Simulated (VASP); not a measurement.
# SrNbO3 (Pm-3m) in VASP: single point with PBEsol

Aim: the single point of SrNbO3 with PBEsol.

Program: VASP 6.6.1. These are calculated values, not measurements. Logs are shortened: lines on timing, memory, paths and dates and some standing lists are left out, and cuts for length are marked.

**1. The cell of the first run**

The structure is cubic, space group Pm-3m (No. 221). Conventional cell: a = 4.018 Å, b = 4.018 Å, c = 4.018 Å, α = 90.00°, β = 90.00°, γ = 90.00°. Sr (site symmetry m-3m) has 12 O at 2.84 Å and 8 Nb at 3.48 Å within 3.7 Å. Within 2.7 Å of Nb (site symmetry m-3m) lie 6 O at 2.01 Å. Within 2.7 Å of O (site symmetry 4/mmm) lie 2 Nb at 2.01 Å.

**2. Single point, PBEsol**

Contents of INCAR:

```
SYSTEM = SrNbO3
ALGO = Normal
EDIFF = 1E-6
ENCUT = 600
GGA = PS
GGA_COMPAT = .FALSE.
ISIF = 2
ISMEAR = 0
LASPH = .TRUE.
LCHARG = .FALSE.
LREAL = .FALSE.
LWAVE = .FALSE.
NBANDS = 28
NELM = 120
PREC = Accurate
SIGMA = 0.1
```

Contents of KPOINTS:

```
k-points
0
G
  10 10 10
  0 0 0
```

Contents of POSCAR:

```
SrNbO3
1.0
    4.0183836642      0.0000000000      0.0000000000
    0.0000000000      4.0183836642      0.0000000000
    0.0000000000      0.0000000000      4.0183836642
Sr Nb O
1 1 3
Direct
    0.0000000000      0.0000000000      0.0000000000
    0.5000000000      0.5000000000      0.5000000000
    0.5000000000      0.5000000000      0.0000000000
    0.0000000000      0.5000000000      0.5000000000
    0.5000000000      0.0000000000      0.5000000000
```

Potentials or basis: VASP PAW PBE potentials, release 64 (Sr_sv, Nb_sv, O).

The run is started by

```
> cat potpaw_PBE.64/Sr_sv/POTCAR potpaw_PBE.64/Nb_sv/POTCAR potpaw_PBE.64/O/POTCAR > POTCAR
> mpirun -np 1 vasp_std > vasp.out
```

OUTCAR:

```text
SYSTEM = SrNbO3
   EDIFF = 1E-6
   ENCUT = 600
   GGA = PS
   ISIF = 2
   ISMEAR = 0
   LASPH = .TRUE.
   LREAL = .FALSE.
   NELM = 120
   PREC = Accurate

 ion  position               nearest neighbor table
   1  0.000  0.000  0.000-   3 2.84   4 2.84   5 2.84   4 2.84   5 2.84   3 2.84   4 2.84   4 2.84
                             3 2.84   5 2.84   5 2.84   3 2.84   2 3.48   2 3.48   2 3.48   2 3.48
   2  0.500  0.500  0.500-   3 2.01   4 2.01   5 2.01   3 2.01   5 2.01   4 2.01   1 3.48   1 3.48
                             1 3.48   1 3.48   1 3.48   1 3.48   1 3.48   1 3.48
   3  0.500  0.500  0.000-   2 2.01   2 2.01   1 2.84   1 2.84   1 2.84   1 2.84
   4  0.000  0.500  0.500-   2 2.01   2 2.01   1 2.84   1 2.84   1 2.84   1 2.84
   5  0.500  0.000  0.500-   2 2.01   2 2.01   1 2.84   1 2.84   1 2.84   1 2.84

  LATTYP: Found a simple cubic cell.
 ALAT       =     4.0183836642

  Lattice vectors:

 A1 = (   4.0183836642,   0.0000000000,   0.0000000000)
 A2 = (   0.0000000000,   4.0183836642,   0.0000000000)
 A3 = (   0.0000000000,   0.0000000000,   4.0183836642)

Analysis of symmetry for initial positions (statically):
=====================================================================
 Subroutine PRICEL returns:
 Original cell was already a primitive cell.

 Routine SETGRP: Setting up the symmetry group for a
 simple cubic supercell.

 Subroutine GETGRP returns: Found 48 space group operations
 (whereof 48 operations were pure point group operations)
 out of a pool of 48 trial point group operations.

The static configuration has the point symmetry O_h .

Analysis of symmetry for dynamics (positions and initial velocities):
=====================================================================
 Subroutine PRICEL returns:
 Original cell was already a primitive cell.

 Routine SETGRP: Setting up the symmetry group for a
 simple cubic supercell.

 Subroutine GETGRP returns: Found 48 space group operations
 (whereof 48 operations were pure point group operations)
 out of a pool of 48 trial point group operations.

The dynamic configuration has the point symmetry O_h .

 Subroutine INISYM returns: Found 48 space group operations
 (whereof 48 operations are pure point group operations),
 and found     1 'primitive' translations

----------------------------------------------------------------------------------------

                                     Primitive cell

  volume of cell :      64.8865

  direct lattice vectors                    reciprocal lattice vectors
     4.018383664  0.000000000  0.000000000     0.248856277  0.000000000  0.000000000
     0.000000000  4.018383664  0.000000000     0.000000000  0.248856277  0.000000000
     0.000000000  0.000000000  4.018383664     0.000000000  0.000000000  0.248856277

  length of vectors
     4.018383664  4.018383664  4.018383664     0.248856277  0.248856277  0.248856277

  position of ions in fractional coordinates (direct lattice)
     0.000000000  0.000000000  0.000000000
     0.500000000  0.500000000  0.500000000
     0.500000000  0.500000000  0.000000000
     0.000000000  0.500000000  0.500000000
     0.500000000  0.000000000  0.500000000

  ion indices of the primitive-cell ions
   primitive index   ion index
                 1           1
                 2           2
                 3           3
                 4           4
                 5           5

----------------------------------------------------------------------------------------

 KPOINTS: k-points

Automatic generation of k-mesh.
 Grid dimensions read from file:
 generate k-points for:   10   10   10

 Generating k-lattice:

  Cartesian coordinates                     Fractional coordinates (reciprocal lattice)
     0.024885628  0.000000000  0.000000000     0.100000000  0.000000000  0.000000000
     0.000000000  0.024885628  0.000000000     0.000000000  0.100000000  0.000000000
     0.000000000  0.000000000  0.024885628     0.000000000  0.000000000  0.100000000

  Length of vectors
     0.024885628  0.024885628  0.024885628

  Shift w.r.t. Gamma in fractional coordinates (k-lattice)
     0.000000000  0.000000000  0.000000000

 Subroutine IBZKPT returns following result:
 ===========================================

 Found     56 irreducible k-points:

 Following reciprocal coordinates:
            Coordinates               Weight
  0.000000  0.000000  0.000000      1.000000
  0.100000  0.000000  0.000000      6.000000
  0.200000  0.000000  0.000000      6.000000
  0.300000  0.000000  0.000000      6.000000
  0.400000  0.000000  0.000000      6.000000
  0.500000  0.000000  0.000000      3.000000
[... 16 lines left out ...]
  0.200000  0.100000  0.100000     24.000000
  0.300000  0.100000  0.100000     24.000000
 [... further k-points ...]
   k-points           NKPTS =     56   k-points in BZ     NKDIM =     56   number of bands    NBANDS=     28
   number of dos      NEDOS =    301   number of ions     NIONS =      5
   total plane-waves  NPLWV =  32768
   dimension x,y,z NGX =    32 NGY =   32 NGZ =   32
   dimension x,y,z NGXF=    64 NGYF=   64 NGZF=   64
   ions per type =               1   1   3
   NGX,Y,Z   is equivalent  to a cutoff of  13.24, 13.24, 13.24 a.u.
   NGXF,Y,Z  is equivalent  to a cutoff of  26.48, 26.48, 26.48 a.u.
 SYSTEM =  SrNbO3
   PREC   = accura    normal or accurate (medium, high low for compatibility)
   ISTART =      0    job   : 0-new  1-cont  2-samecut
   ICHARG =      2    charge: 1-file 2-atom 10-const
   ISPIN  =      1    spin polarized calculation?
   LNONCOLLINEAR =      F non collinear calculations
   LSORBIT =      F    spin-orbit coupling
   LASPH  =      T    aspherical Exc in radial PAW
   ENCUT  =  600.0 eV  44.10 Ry    6.64 a.u.   8.03  8.03  8.03*2*pi/ulx,y,z
   NELM   =    120;   NELMIN=  2; NELMDL= -5     # of ELM steps
   EDIFF  = 0.1E-05   stopping-criterion for ELM
   LREAL  =      F    real-space projection
   EDIFFG = 0.1E-04   stopping-criterion for IOM
   NSW    =      0    number of steps for IOM
   IBRION =     -1    ionic relax: 0-MD 1-quasi-New 2-CG
   NFREE  =      0    steps in history (QN), initial steepest desc. (CG)
   ISIF   =      2    stress and relaxation
   ISYM   =      2    0-nonsym 1-usesym 2-fastsym
   POTIM  = 0.5000    time-step for ionic-motion
   TEBEG  =    0.0;   TEEND  =   0.0 temperature during run
   PSTRESS=    0.0 pullay stress
   NELECT =      41.0000    total number of electrons
   NUPDOWN=      -1.0000    fix difference up-down
   EMIN   =  10.00;   EMAX   =-10.00  energy-range for DOS
   EFERMI =   0.00;   METHOD = LEGACY
   ISMEAR =     0;   SIGMA  =   0.10  broadening in eV -4-tet -1-fermi 0-gaus
   EFERMI_NEDOS =   21; number of points for ismear=-14 and -15
   IALGO  =     38    algorithm
   IMIX   =      4    mixing-type and parameters
     AMIX     =   0.40;   BMIX     =  1.00
     AMIX_MAG =   1.60;   BMIX_MAG =  1.00
  volume/ion in A,a.u.               =      12.98        87.58
  Fermi-wavevector in a.u.,A,eV,Ry     =   1.404811  2.654709 26.851034  1.973495
  Thomas-Fermi vector in A             =   2.527336
   LORBIT       =      0    0 simple, 1 ext, 2 COOP (PROOUT), +10 PAW based schemes
   GGA     = PS    functional components
   LHFCALC =     F    Hartree Fock is set to
   AEXX    =    0.0000 exact exchange contribution
   IVDW    =     0    specifies the selected vdW correction
   LEPSILON=     F    determine dielectric tensor
   LRPA    =     F    only Hartree local field effects (RPA)
 non-spin polarized calculation
 Gauss-broadening in eV      SIGMA  =   0.10
  energy-cutoff  :      600.00
  volume of cell :       64.89
 maximum number of plane-waves:      2208
   NGX = 17   NGY = 17   NGZ = 17

 number of electron      41.0000009 magnetization

 Free energy of the ion-electron system (eV)
  ---------------------------------------------------
  ext. energy  EPLUGINS =         0.00000000
  ---------------------------------------------------
  free energy    TOTEN  =       -43.08383743 eV

  energy without entropy =      -43.07497846  energy(sigma->0) =      -43.07940795

 E-fermi :   7.7425     XC(G=0): -11.3892

 val. band max:        7.7159701321   @ k =   0.5000   0.2000   0.0000
 cond. band min:       7.7543346916   @ k =   0.2000   0.2000   0.1000
 fundamental gap:      0.0383645595
 Fermi energy:         7.7425271962

 k-point     1 :       0.0000    0.0000    0.0000
  band No.  band energies     occupation
      1     -48.7863      2.00000
      2     -28.5973      2.00000
      3     -25.0260      2.00000
      4     -25.0260      2.00000
      5     -25.0260      2.00000
      6     -12.8227      2.00000
[... 20 lines left out ...]
     27      10.8300      0.00000
     28      10.8300      0.00000

 k-point     2 :       0.1000    0.0000    0.0000
  band No.  band energies     occupation
      1     -48.7861      2.00000
      2     -28.5962      2.00000
      3     -25.0419      2.00000
      4     -25.0254      2.00000
      5     -25.0254      2.00000
      6     -12.8216      2.00000
[... 20 lines left out ...]
     27      10.8318      0.00000
     28      11.2272      0.00000

 k-point     3 :       0.2000    0.0000    0.0000
  band No.  band energies     occupation
      1     -48.7854      2.00000
      2     -28.5934      2.00000
      3     -25.0829      2.00000
      4     -25.0239      2.00000
      5     -25.0239      2.00000
      6     -12.8687      2.00000
[... 20 lines left out ...]
     27      10.8370      0.00000
     28      12.2132      0.00000

 k-point     4 :       0.3000    0.0000    0.0000
  band No.  band energies     occupation
      1     -48.7846      2.00000
      2     -28.5901      2.00000
      3     -25.1327      2.00000
      4     -25.0220      2.00000
      5     -25.0220      2.00000
      6     -12.9651      2.00000
[... 578 lines left out ...]
     27      11.4241      0.00000
     28      11.4243      0.00000

 k-point    23 :       0.2000    0.1000    0.1000
  band No.  band energies     occupation
      1     -48.7849      2.00000
      2     -28.5909      2.00000
      3     -25.0823      2.00000
      4     -25.0399      2.00000
      5     -25.0392      2.00000
      6     -12.7870      2.00000
[... 20 lines left out ...]
     27      11.4264      0.00000
     28      12.5312      0.00000

 k-point    24 :       0.3000    0.1000    0.1000
  band No.  band energies     occupation
      1     -48.7841      2.00000
      2     -28.5871      2.00000
      3     -25.1326      2.00000
      4     -25.0380      2.00000
      5     -25.0379      2.00000
      6     -12.8535      2.00000
[... 20 lines left out ...]
     27      11.4274      0.00000
     28      12.3441      0.00000

 [... further k-points ...]

------------------------ aborting loop because EDIFF is reached ----------------------------------------

  FORCE on cell =-STRESS in cart. coord.  units (eV):
  Direction    XX          YY          ZZ          XY          YZ          ZX
  --------------------------------------------------------------------------------------
  -------------------------------------------------------------------------------------
  Total       -0.0781985     -0.0781985     -0.0781985      0.0000000     -0.0000000      0.0000000
  in kB       -1.9308784     -1.9308784     -1.9308784      0.0000000     -0.0000000      0.0000000
  external PRESSURE =      -1.9308784 kB  Pullay stress =       0.0000000 kB

 VOLUME and BASIS-vectors are now :
 -----------------------------------------------------------------------------
  energy-cutoff  :      600.00
  volume of cell :       64.89
      direct lattice vectors                 reciprocal lattice vectors
     4.018383664  0.000000000  0.000000000     0.248856277  0.000000000  0.000000000
     0.000000000  4.018383664  0.000000000     0.000000000  0.248856277  0.000000000
     0.000000000  0.000000000  4.018383664     0.000000000  0.000000000  0.248856277

 POSITION                                       TOTAL-FORCE (eV/Angst)
 -----------------------------------------------------------------------------------
      0.00000      0.00000      0.00000         0.000000      0.000000      0.000000
      2.00919      2.00919      2.00919         0.000000      0.000000      0.000000
      2.00919      2.00919      0.00000         0.000000      0.000000      0.000000
      0.00000      2.00919      2.00919         0.000000      0.000000      0.000000
      2.00919      0.00000      2.00919         0.000000      0.000000      0.000000
 -----------------------------------------------------------------------------------
    total drift:                                0.000000     -0.000000     -0.000000

  FREE ENERGIE OF THE ION-ELECTRON SYSTEM (eV)
  ---------------------------------------------------
  free  energy   TOTEN  =       -43.0838374312 eV

  energy  without entropy=      -43.0749784644  energy(sigma->0) =      -43.07940795
```

It took 81 s on 1 thread of Intel Xeon (Emerald Rapids), shared host; peak memory 0.26 GiB.

What came out:

```
Free energy            : -43.0838 eV
Pressure               : -0.2 GPa
Band gap on the k mesh : zero (an odd number of electrons rules out a gap without spin polarisation)
```

Levels at points of the mesh, in eV from the Fermi level:
```tsv
k point	band 16	band 17	band 18	band 19	band 20	band 21	band 22	band 23	band 24	band 25
(0.00, 0.00, 0.00)	-4.74	-4.74	-4.02	-4.02	-4.02	-1.23	-1.23	-1.23	1.66	1.66
(0.50, 0.00, 0.00)	-5.83	-5.83	-5.46	-4.24	-4.24	-0.92	1.49	1.49	3.10	3.37
(0.50, 0.50, 0.00)	-6.45	-5.13	-5.13	-4.71	-3.69	1.53	1.53	2.40	3.43	4.49
(0.50, 0.50, 0.50)	-7.44	-7.44	-3.61	-3.61	-3.61	2.79	2.79	2.79	2.97	2.97
```

Caveat: the PAW data sets were made with another functional, which shifts forces and pressure a little; an odd number of electrons without spin polarisation forces a metal; a magnetic or distorted state may lie lower.

The gap in the log of VASP goes by the Fermi energy; the results here count the filled bands.